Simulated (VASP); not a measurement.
The input files of a VASP run:

### KPOINTS
```
Automatic mesh
0
Gamma
5 5 5
0 0 0
```

### INCAR
```
SYSTEM = Mg2Ge
PREC = Accurate
ENCUT = 400
EDIFF = 1E-6
NELM = 100
ALGO = Normal
LREAL = .FALSE.
LASPH = .TRUE.
ISMEAR = 0
SIGMA = 0.05
GGA = PE
LMAXMIX = 4
LWAVE = .FALSE.
LCHARG = .FALSE.
ISIF = 2
LSORBIT = .TRUE.
MAGMOM = 0 0 0 0 0 0 0 0 0
GGA_COMPAT = .FALSE.
```

### POSCAR
```
Mg2Ge
1
    0.0000000000     3.1950000000     3.1950000000
    3.1950000000     0.0000000000     3.1950000000
    3.1950000000     3.1950000000     0.0000000000
Mg Ge
2 1
Direct
  0.2500000000   0.2500000000   0.2500000000
  0.7500000000   0.7500000000   0.7500000000
  0.0000000000   0.0000000000   0.0000000000
```

POTCAR, in this order: Mg Ge_d (PBE.64 set). Program: vasp_std.

The run wrote:

File standard output:
```
 POSCAR found type information on POSCAR MgGe
 POSCAR found :  2 types and       3 ions
 Reading from existing POTCAR

 -----------------------------------------------------------------------------
|                                                                             |
|     EEEEEEE  RRRRRR   RRRRRR   OOOOOOO  RRRRRR      ###     ###     ###     |
|     E        R     R  R     R  O     O  R     R     ###     ###     ###     |
|     E        R     R  R     R  O     O  R     R     ###     ###     ###     |
|     EEEEE    RRRRRR   RRRRRR   O     O  RRRRRR       #       #       #      |
|     E        R   R    R   R    O     O  R   R                               |
|     E        R    R   R    R   O     O  R    R      ###     ###     ###     |
|     EEEEEEE  R     R  R     R  OOOOOOO  R     R     ###     ###     ###     |
|                                                                             |
|     ERROR: Noncollinear calculations require that VASP is compiled          |
|     without the flag -DNGXhalf and-DNGZhalf.                                |
|     You probably tried to run a noncollinear calculation                    |
|     (LNONCOLLINEAR=T) with the executable vasp_std. Use vasp_ncl            |
|     instead!                                                                |
|                                                                             |
|       ---->  I REFUSE TO CONTINUE WITH THIS SICK JOB ... BYE!!! <----       |
|                                                                             |
 -----------------------------------------------------------------------------
```

Q: From input and log, find the fault in this run and mend it.

A: The cause: LSORBIT needs the non-collinear program vasp_ncl. VASP stops with an error: ERROR: Noncollinear calculations require that VASP is compiled without the flag -DNGXhalf and-DNGZhalf. You probably tried to run a noncollinear calculation (LNONCOLLINEAR=T) with the executable vasp_std. Use vasp_ncl instead! ----> I REFUSE TO CONTINUE WITH THIS SICK JOB ... BYE!!! <---- To mend it, run vasp_ncl.

The mended run (PBE GGA with spin-orbit coupling, plane waves, VASP's PBE PAW potentials (set 64)) converges, and its OSZICAR ends with
```
   1 F= -.83041134E+01 E0= -.83041134E+01  d E =-.217486E-07  mag=    -0.0000    -0.0000    -0.0000
```

The compound is Mg2Ge in the antifluorite structure. The cell was not relaxed at this level.
